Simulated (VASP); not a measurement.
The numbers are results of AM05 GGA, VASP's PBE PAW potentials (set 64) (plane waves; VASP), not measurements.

A VASP calculation is set up with these files.

POSCAR:
```
CoSi2
1.0
  0.0000000000   2.5975577824   2.5975577824
  2.5975577824   0.0000000000   2.5975577824
  2.5975577824   2.5975577824   0.0000000000
Co Si
1 2
Direct
  0.0000000000   0.0000000000   0.0000000000
  0.2500000000   0.2500000000   0.2500000000
  0.7500000000   0.7500000000   0.7500000000
```

**INCAR**
```
SYSTEM = CoSi2
PREC = Accurate; ENCUT = 520; LREAL = .False.
LASPH = .True.
EDIFF = 1E-7; NELM = 100; ALGO = Normal
LMAXMIX = 4
ISMEAR = 1; SIGMA = 0.1
GGA = AM
ISIF = 2
LWAVE = .False.; LCHARG = .False.
```

KPOINTS:
```
Regular mesh
0
Gamma
10 10 10
0 0 0
```

POTCAR, in this order: Co Si (PBE.64 set). Program: vasp_std.

Output of the run:

OSZICAR:
```
       N       E                     dE             d eps       ncg     rms          rms(c)
DAV:   1     0.743636082659E+02    0.74364E+02   -0.71815E+03  1128   0.138E+03
DAV:   2    -0.173886575427E+02   -0.91752E+02   -0.85185E+02  1140   0.264E+02
DAV:   3    -0.219088662046E+02   -0.45202E+01   -0.44137E+01  1444   0.682E+01
DAV:   4    -0.220098140050E+02   -0.10095E+00   -0.10073E+00  1352   0.982E+00
DAV:   5    -0.220128753666E+02   -0.30614E-02   -0.30607E-02  1476   0.177E+00    0.164E+01
DAV:   6    -0.246583015361E+02   -0.26454E+01   -0.37654E+01  1364   0.134E+02    0.157E+01
DAV:   7    -0.205056728657E+02    0.41526E+01   -0.16035E+01  1484   0.106E+02    0.442E+00
DAV:   8    -0.204751366870E+02    0.30536E-01   -0.81551E-01  1248   0.726E+00    0.173E+00
DAV:   9    -0.204463598128E+02    0.28777E-01   -0.10279E-01  1456   0.705E+00    0.463E-01
DAV:  10    -0.204467154819E+02   -0.35567E-03   -0.79957E-03  1528   0.142E+00    0.184E-01
DAV:  11    -0.204464158067E+02    0.29968E-03   -0.12634E-03  1476   0.797E-01    0.402E-02
DAV:  12    -0.204464427676E+02   -0.26961E-04   -0.84119E-05  1220   0.904E-02    0.161E-02
DAV:  13    -0.204464435077E+02   -0.74005E-06   -0.27513E-06  1716   0.209E-02    0.615E-03
DAV:  14    -0.204464436983E+02   -0.19066E-06   -0.25879E-07  1232   0.490E-03    0.275E-03
DAV:  15    -0.204464437273E+02   -0.28967E-07   -0.14736E-07   856   0.864E-03
   1 F= -.20446444E+02 E0= -.20446821E+02  d E =0.113204E-02
```

File OUTCAR:
```
------------------------ aborting loop because EDIFF is reached ----------------------------------------
  FORCE on cell =-STRESS in cart. coord.  units (eV):
  Direction    XX          YY          ZZ          XY          YZ          ZX
  --------------------------------------------------------------------------------------
  Total        3.0783416      3.0783416      3.0783416     -0.0000000      0.0000000      0.0000000
  in kB      140.7024788    140.7024788    140.7024788     -0.0000000      0.0000000      0.0000000
  external PRESSURE =     140.7024788 kB  Pullay stress =       0.0000000 kB
  volume of cell :       35.05
      direct lattice vectors                 reciprocal lattice vectors
     0.000000000  2.597557782  2.597557782    -0.192488500  0.192488500  0.192488500
     2.597557782  0.000000000  2.597557782     0.192488500 -0.192488500  0.192488500
     2.597557782  2.597557782  0.000000000     0.192488500  0.192488500 -0.192488500
 POSITION                                       TOTAL-FORCE (eV/Angst)
 -----------------------------------------------------------------------------------
      0.00000      0.00000      0.00000         0.000000      0.000000      0.000000
      1.29878      1.29878      1.29878        -0.000000     -0.000000      0.000000
      3.89634      3.89634      3.89634         0.000000      0.000000     -0.000000
 -----------------------------------------------------------------------------------
    total drift:                               -0.000000     -0.000000      0.000000
  FREE ENERGIE OF THE ION-ELECTRON SYSTEM (eV)
  ---------------------------------------------------
  free  energy   TOTEN  =       -20.4464437273 eV

  energy  without entropy=      -20.4475757715  energy(sigma->0) =      -20.44682108
```
(Selected blocks of OUTCAR.)

The compound is CoSi2 in the fluorite structure. This cell is one point of a volume scan, at 0.94 of the reference volume. The run is not spin-polarised, so no magnetic state was tried. The electron count is odd and the run is not spin-polarised, which forces a metal.
